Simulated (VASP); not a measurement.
OSZICAR of a VASP run on Sn$_{24}$O$_{47}$:

### OSZICAR
```
...
   9 F= -.44731721E+03 E0= -.44731721E+03  d E =-.629841E-01  mag=     1.0000
       N       E                     dE             d eps       ncg     rms          rms(c)
DAV:   1    -0.447331107158E+03   -0.13889E-01   -0.12022E+01   918   0.849E+00    0.582E-01
RMM:   2    -0.447350541123E+03   -0.19434E-01   -0.24045E-01   912   0.112E+00    0.266E-01
RMM:   3    -0.447350543160E+03   -0.20373E-05   -0.19750E-02   933   0.331E-01    0.177E-01
RMM:   4    -0.447349877788E+03    0.66537E-03   -0.77281E-03   913   0.170E-01    0.444E-02
RMM:   5    -0.447350026676E+03   -0.14889E-03   -0.18638E-03  1060   0.650E-02    0.279E-02
RMM:   6    -0.447350043939E+03   -0.17263E-04   -0.17895E-04   947   0.246E-02    0.163E-02
RMM:   7    -0.447350048001E+03   -0.40616E-05   -0.38665E-05   659   0.113E-02
  10 F= -.44735005E+03 E0= -.44735005E+03  d E =-.328357E-01  mag=     1.0000
       N       E                     dE             d eps       ncg     rms          rms(c)
DAV:   1    -0.447350304079E+03   -0.26014E-03   -0.69457E-01   996   0.204E+00    0.140E-01
RMM:   2    -0.447351426030E+03   -0.11220E-02   -0.13905E-02   912   0.269E-01    0.640E-02
RMM:   3    -0.447351426327E+03   -0.29673E-06   -0.11540E-03   932   0.798E-02    0.425E-02
RMM:   4    -0.447351389944E+03    0.36383E-04   -0.45306E-04   911   0.412E-02    0.104E-02
RMM:   5    -0.447351399106E+03   -0.91628E-05   -0.11050E-04   861   0.158E-02    0.662E-03
RMM:   6    -0.447351400202E+03   -0.10956E-05   -0.10426E-05   538   0.602E-03
  11 F= -.44735140E+03 E0= -.44735140E+03  d E =-.341879E-01  mag=     1.0000
       N       E                     dE             d eps       ncg     rms          rms(c)
DAV:   1    -0.447349847047E+03    0.15521E-02   -0.11267E+01   918   0.824E+00    0.566E-01
RMM:   2    -0.447368970749E+03   -0.19124E-01   -0.23219E-01   912   0.110E+00    0.250E-01
RMM:   3    -0.447369148274E+03   -0.17752E-03   -0.18565E-02   919   0.325E-01    0.166E-01
RMM:   4    -0.447368631782E+03    0.51649E-03   -0.68722E-03   913   0.162E-01    0.390E-02
RMM:   5    -0.447368791078E+03   -0.15930E-03   -0.18234E-03  1073   0.636E-02    0.263E-02
RMM:   6    -0.447368803691E+03   -0.12613E-04   -0.14611E-04   908   0.234E-02    0.154E-02
RMM:   7    -0.447368807483E+03   -0.37920E-05   -0.38023E-05   668   0.113E-02
  12 F= -.44736881E+03 E0= -.44736881E+03  d E =-.174073E-01  mag=     1.0000
       N       E                     dE             d eps       ncg     rms          rms(c)
DAV:   1    -0.447368806682E+03   -0.29911E-05   -0.28092E-02  1050   0.411E-01    0.285E-02
RMM:   2    -0.447368854602E+03   -0.47920E-04   -0.57352E-04   912   0.546E-02    0.125E-02
RMM:   3    -0.447368855173E+03   -0.57112E-06   -0.43662E-05   697   0.159E-02    0.834E-03
RMM:   4    -0.447368853807E+03    0.13664E-05   -0.13568E-05   538   0.739E-03
  13 F= -.44736885E+03 E0= -.44736885E+03  d E =-.174536E-01  mag=     1.0000
       N       E                     dE             d eps       ncg     rms          rms(c)
DAV:   1    -0.447367990126E+03    0.86505E-03   -0.52444E+00   936   0.563E+00    0.383E-01
RMM:   2    -0.447377285377E+03   -0.92953E-02   -0.10837E-01   912   0.751E-01    0.162E-01
RMM:   3    -0.447377521959E+03   -0.23658E-03   -0.88471E-03   933   0.222E-01    0.107E-01
RMM:   4    -0.447377310084E+03    0.21188E-03   -0.28276E-03   915   0.106E-01    0.238E-02
RMM:   5    -0.447377375562E+03   -0.65478E-04   -0.75502E-04  1077   0.412E-02    0.160E-02
RMM:   6    -0.447377380653E+03   -0.50913E-05   -0.57626E-05   723   0.151E-02
  14 F= -.44737738E+03 E0= -.44737738E+03  d E =-.852685E-02  mag=     1.0000
       N       E                     dE             d eps       ncg     rms          rms(c)
DAV:   1    -0.447377388387E+03   -0.12826E-04   -0.12215E-02  1086   0.272E-01    0.184E-02
RMM:   2    -0.447377411170E+03   -0.22782E-04   -0.26740E-04   912   0.372E-02    0.837E-03
RMM:   3    -0.447377411872E+03   -0.70249E-06   -0.24508E-05   576   0.112E-02    0.567E-03
RMM:   4    -0.447377411227E+03    0.64494E-06   -0.66044E-06   533   0.522E-03
  15 F= -.44737741E+03 E0= -.44737741E+03  d E =-.855742E-02  mag=     1.0000
       N       E                     dE             d eps       ncg     rms          rms(c)
DAV:   1    -0.447375571542E+03    0.18403E-02   -0.35056E+00   912   0.462E+00    0.314E-01
RMM:   2    -0.447381813606E+03   -0.62421E-02   -0.71614E-02   912   0.614E-01    0.126E-01
RMM:   3    -0.447381980918E+03   -0.16731E-03   -0.56663E-03   929   0.179E-01    0.831E-02
RMM:   4    -0.447381868129E+03    0.11279E-03   -0.17656E-03   913   0.837E-02    0.173E-02
RMM:   5    -0.447381913889E+03   -0.45760E-04   -0.49866E-04  1066   0.327E-02    0.122E-02
RMM:   6    -0.447381916720E+03   -0.28308E-05   -0.33679E-05   642   0.118E-02
  16 F= -.44738192E+03 E0= -.44738192E+03  d E =-.450549E-02  mag=     1.0000
       N       E                     dE             d eps       ncg     rms          rms(c)
DAV:   1    -0.447381917690E+03   -0.38011E-05   -0.95999E-06   654   0.688E-03    0.209E-03
RMM:   2    -0.447381917947E+03   -0.25727E-06   -0.24554E-06   507   0.330E-03    0.128E-03
RMM:   3    -0.447381918016E+03   -0.68852E-07   -0.58604E-07   284   0.162E-03    0.721E-04
RMM:   4    -0.447381918043E+03   -0.26950E-07   -0.17831E-07   187   0.140E-03
  17 F= -.44738192E+03 E0= -.44738192E+03  d E =-.450682E-02  mag=     1.0000
       N       E                     dE             d eps       ncg     rms          rms(c)
DAV:   1    -0.447380994673E+03    0.92334E-03   -0.15991E+00   945   0.309E+00    0.215E-01
RMM:   2    -0.447383939812E+03   -0.29451E-02   -0.32822E-02   912   0.412E-01    0.861E-02
RMM:   3    -0.447384059779E+03   -0.11997E-03   -0.25625E-03   924   0.120E-01    0.553E-02
RMM:   4    -0.447384037267E+03    0.22511E-04   -0.79643E-04   937   0.543E-02    0.118E-02
RMM:   5    -0.447384055535E+03   -0.18268E-04   -0.19185E-04   970   0.211E-02    0.784E-03
RMM:   6    -0.447384056830E+03   -0.12954E-05   -0.12998E-05   537   0.755E-03
  18 F= -.44738406E+03 E0= -.44738406E+03  d E =-.213879E-02  mag=     1.0000
       N       E                     dE             d eps       ncg     rms          rms(c)
DAV:   1    -0.447384055133E+03    0.40221E-06   -0.69842E-03  1068   0.205E-01    0.140E-02
RMM:   2    -0.447384068553E+03   -0.13420E-04   -0.15005E-04   905   0.277E-02    0.584E-03
RMM:   3    -0.447384069122E+03   -0.56904E-06   -0.12621E-05   522   0.815E-03    0.383E-03
RMM:   4    -0.447384068955E+03    0.16695E-06   -0.32111E-06   516   0.357E-03
  19 F= -.44738407E+03 E0= -.44738407E+03  d E =-.215091E-02  mag=     1.0000
       N       E                     dE             d eps       ncg     rms          rms(c)
DAV:   1    -0.447383527816E+03    0.54131E-03   -0.10358E+00   948   0.246E+00    0.169E-01
RMM:   2    -0.447385313533E+03   -0.17857E-02   -0.19977E-02   912   0.317E-01    0.671E-02
RMM:   3    -0.447385393929E+03   -0.80396E-04   -0.15520E-03   928   0.919E-02    0.426E-02
RMM:   4    -0.447385379588E+03    0.14341E-04   -0.45520E-04   920   0.419E-02    0.945E-03
RMM:   5    -0.447385391137E+03   -0.11549E-04   -0.12354E-04   823   0.165E-02    0.617E-03
RMM:   6    -0.447385392142E+03   -0.10055E-05   -0.92667E-06   537   0.604E-03
  20 F= -.44738539E+03 E0= -.44738539E+03  d E =-.132319E-02  mag=     1.0000
       N       E                     dE             d eps       ncg     rms          rms(c)
DAV:   1    -0.447385369296E+03    0.21841E-04   -0.34294E-02   996   0.449E-01    0.307E-02
RMM:   2    -0.447385429413E+03   -0.60117E-04   -0.67091E-04   912   0.581E-02    0.123E-02
RMM:   3    -0.447385432374E+03   -0.29614E-05   -0.54562E-05   737   0.169E-02    0.786E-03
RMM:   4    -0.447385431898E+03    0.47671E-06   -0.14778E-05   547   0.753E-03
  21 F= -.44738543E+03 E0= -.44738543E+03  d E =-.136294E-02  mag=     1.0000
       N       E                     dE             d eps       ncg     rms          rms(c)
DAV:   1    -0.447384475546E+03    0.95683E-03   -0.94690E-01   930   0.238E+00    0.162E-01
RMM:   2    -0.447386121440E+03   -0.16459E-02   -0.18830E-02   912   0.310E-01    0.650E-02
RMM:   3    -0.447386173593E+03   -0.52152E-04   -0.14520E-03   928   0.897E-02    0.423E-02
RMM:   4    -0.447386143349E+03    0.30244E-04   -0.45957E-04   915   0.421E-02    0.965E-03
RMM:   5    -0.447386154086E+03   -0.10737E-04   -0.12379E-04   859   0.166E-02    0.642E-03
RMM:   6    -0.447386154863E+03   -0.77684E-06   -0.92068E-06   535   0.603E-03
  22 F= -.44738615E+03 E0= -.44738615E+03  d E =-.722965E-03  mag=     1.0000
       N       E                     dE             d eps       ncg     rms          rms(c)
DAV:   1    -0.447386138456E+03    0.15630E-04   -0.18996E-02   978   0.336E-01    0.230E-02
RMM:   2    -0.447386170715E+03   -0.32259E-04   -0.37009E-04   912   0.436E-02    0.915E-03
RMM:   3    -0.447386171625E+03   -0.91019E-06   -0.27412E-05   603   0.126E-02    0.590E-03
RMM:   4    -0.447386170868E+03    0.75739E-06   -0.72240E-06   523   0.557E-03
  23 F= -.44738617E+03 E0= -.44738617E+03  d E =-.738970E-03  mag=     1.0000
       N       E                     dE             d eps       ncg     rms          rms(c)
DAV:   1    -0.447385824190E+03    0.34744E-03   -0.34981E-01   960   0.145E+00    0.101E-01
RMM:   2    -0.447386444104E+03   -0.61991E-03   -0.70803E-03   912   0.191E-01    0.402E-02
RMM:   3    -0.447386460725E+03   -0.16622E-04   -0.52985E-04   920   0.556E-02    0.261E-02
RMM:   4    -0.447386450361E+03    0.10365E-04   -0.17198E-04   908   0.261E-02    0.584E-03
RMM:   5    -0.447386454002E+03   -0.36415E-05   -0.40924E-05   656   0.103E-02
  24 F= -.44738645E+03 E0= -.44738645E+03  d E =-.283134E-03  mag=     1.0000
```

Problem. Which electronic solver shows in the log?

Solution. It is blocked Davidson (ALGO = Normal, or the opening steps of other solvers) and then RMM-DIIS (ALGO = Fast or VeryFast). The INCAR had ALGO = Fast.

Problem. How was spin treated?

Solution. Collinear spin (ISPIN = 2): the summary line carries one mag value, 1.00 μB in the cell.

Problem. Can the final energy be trusted as converged?

Solution. The calculation finished and met its thresholds. It stopped with EDIFF = 1E-5, NELM = 100, NSW = 60 and EDIFFG = -0.03 after 24 ionic steps (PBE GGA, plane waves, VASP's PBE PAW potentials (set 64)).  The cell is charged, with a uniform compensating background. The supercell is sampled at Γ alone, which is coarse: total energies, pressure and levels can be off, energies of defects by several tenths of an eV. The run has a spin-polarised start.

The cell is a supercell of rutile SnO$_2$ with one oxygen atom removed, charge +1. The total moment is imposed (NUPDOWN), so this need not be the lowest spin state.
